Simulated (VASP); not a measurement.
The input files of a VASP run:

File POSCAR:
```
CuI
1
    0.0000000000     3.0250000000     3.0250000000
    3.0250000000     0.0000000000     3.0250000000
    3.0250000000     3.0250000000     0.0000000000
Cu I
1 1
Direct
 -0.0115702479   0.0115702479   0.0280991736
  0.2500000000   0.2500000000   0.2500000000
```

### KPOINTS
```
Automatic mesh
0
Gamma
6 6 6
0 0 0
```

### INCAR
```
SYSTEM = CuI
PREC = Accurate
ENCUT = 400
EDIFF = 1E-6
NELM = 100
ALGO = Normal
LREAL = .FALSE.
LASPH = .TRUE.
ISMEAR = 0
SIGMA = 0.05
GGA = PE
LMAXMIX = 4
LWAVE = .FALSE.
LCHARG = .FALSE.
ISIF = 2
IBRION = 2
NSW = 2
EDIFFG = -0.01
```

POTCAR, in this order: Cu I (PBE.64 set). Program: vasp_std.

Q: What happens when VASP runs on this input?

A: There is a fault: NSW is too small for the relaxation to finish. The run did not converge; its last values are not results. Against the sound run, the energy per atom (σ→0) increases by 0.006 eV/atom; the pressure goes up by 0.18 GPa; the band gap decreases by 0.01 eV.

standard output:
```
 POSCAR found type information on POSCAR CuI
 POSCAR found :  2 types and       2 ions
 Reading from existing POTCAR
 Reading from existing POTCAR
 LDA part: xc-table for (Slater+PW92), standard interpolation
 POSCAR, INCAR and KPOINTS ok, starting setup
 WAVECAR not read
 entering main loop
       N       E                     dE             d eps       ncg     rms          rms(c)
DAV:   1     0.970858611533E+02    0.97086E+02   -0.66750E+03  2912   0.123E+03
DAV:   2     0.101700021050E+01   -0.96069E+02   -0.90074E+02  2957   0.246E+02
DAV:   3    -0.552993625209E+01   -0.65469E+01   -0.64541E+01  3885   0.752E+01
DAV:   4    -0.575694223123E+01   -0.22701E+00   -0.22684E+00  3715   0.128E+01
DAV:   5    -0.576302495240E+01   -0.60827E-02   -0.60825E-02  4103   0.208E+00    0.534E+00
DAV:   6    -0.568412907278E+01    0.78896E-01   -0.36182E+00  3050   0.545E+01    0.348E+00
DAV:   7    -0.553700419873E+01    0.14712E+00   -0.81818E-01  3047   0.325E+01    0.173E+00
DAV:   8    -0.553988549575E+01   -0.28813E-02   -0.51393E-02  4306   0.390E+00    0.488E-01
DAV:   9    -0.553671406673E+01    0.31714E-02   -0.16216E-02  3594   0.401E+00    0.138E-01
DAV:  10    -0.553689370569E+01   -0.17964E-03   -0.79175E-04  3589   0.295E-01    0.634E-02
DAV:  11    -0.553693303253E+01   -0.39327E-04   -0.37366E-04  3682   0.583E-01    0.265E-02
DAV:  12    -0.553693088962E+01    0.21429E-05   -0.33671E-05  4595   0.126E-01    0.225E-02
DAV:  13    -0.553692953341E+01    0.13562E-05   -0.55288E-06  3858   0.650E-02    0.570E-03
DAV:  14    -0.553692998803E+01   -0.45462E-06   -0.34133E-06  3345   0.436E-02
   1 F= -.55369300E+01 E0= -.55369300E+01  d E =-.553693E+01
 bond charge predicted
       N       E                     dE             d eps       ncg     rms          rms(c)
DAV:   1    -0.554406150906E+01   -0.71320E-02   -0.18612E+00  2912   0.108E+01    0.198E-01
DAV:   2    -0.554702974973E+01   -0.29682E-02   -0.30844E-02  4602   0.207E+00    0.912E-02
DAV:   3    -0.554693098069E+01    0.98769E-04   -0.63709E-04  3752   0.746E-01    0.472E-02
DAV:   4    -0.554692114727E+01    0.98334E-05   -0.51364E-05  4602   0.144E-01    0.313E-02
DAV:   5    -0.554691353599E+01    0.76113E-05   -0.24898E-05  4418   0.675E-02    0.370E-03
DAV:   6    -0.554691351915E+01    0.16835E-07   -0.19184E-06  2787   0.137E-02
   2 F= -.55469135E+01 E0= -.55469135E+01  d E =-.998353E-02
 trial-energy change:   -0.009984  1 .order   -0.010015   -0.011784   -0.008245
```

OUTCAR:
```
------------------------ aborting loop because EDIFF is reached ----------------------------------------
  FORCE on cell =-STRESS in cart. coord.  units (eV):
  Direction    XX          YY          ZZ          XY          YZ          ZX
  --------------------------------------------------------------------------------------
  Total        0.1895057      0.2176422      0.2237602      0.0229093      0.3131508      0.1222495
  in kB        5.4843697      6.2986499      6.4757089      0.6630055      9.0627082      3.5379486
  external PRESSURE =       6.0862429 kB  Pullay stress =       0.0000000 kB
  volume of cell :       55.36
      direct lattice vectors                 reciprocal lattice vectors
     0.000000000  3.025000000  3.025000000    -0.165289256  0.165289256  0.165289256
     3.025000000  0.000000000  3.025000000     0.165289256 -0.165289256  0.165289256
     3.025000000  3.025000000  0.000000000     0.165289256  0.165289256 -0.165289256
  FREE ENERGIE OF THE ION-ELECTRON SYSTEM (eV)
  ---------------------------------------------------
  free  energy   TOTEN  =        -5.5469135192 eV

  energy  without entropy=       -5.5469135192  energy(sigma->0) =       -5.54691352
```
(Selected blocks of OUTCAR.)

To mend it, set NSW = 40.

The mended run (PBE GGA, plane waves, VASP's PBE PAW potentials (set 64)) converges, and its OSZICAR ends with
```
   8 F= -.55588149E+01 E0= -.55588149E+01  d E =-.340189E-04
```

The compound is CuI in the zinc blende structure. In the starting cell atoms are displaced from their ideal sites.
